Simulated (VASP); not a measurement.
```
Sc
1.0
    5.15931     0.00000     0.00000
    0.00000     3.31754     0.00000
    0.00000     0.00000    26.52647
Sc
8
Direct
  0.25000   0.50000   0.35982
  0.75000   0.00000   0.32140
  0.25000   0.00000   0.46365
  0.75000   0.50000   0.42470
  0.25000   0.50000   0.57530
  0.75000   0.00000   0.53635
  0.25000   0.00000   0.67860
  0.75000   0.50000   0.64018
```

These are PBE GGA, VASP's PBE PAW potentials (set 64) (plane waves; VASP) values and carry that method's errors. Settings: PREC = Normal, 400 eV cut-off, 6×8×1 Γ-centred mesh, first-order Methfessel-Paxton smearing of 0.10 eV, potentials Sc_sv.

Problem. What does the run give for the energy per atom (σ→0), band gap (on the k-mesh) with the smallest direct gap where there is one?

Solution. 
```yaml
band gap (on the k-mesh): none (metal, semimetal or under 0.01 eV)
energy per atom (σ→0): -5.927 eV/atom
```

Only differences to runs with the same potentials and settings are physical.

The cell is a thin slab with vacuum, built from Sc (hcp): (100) face.
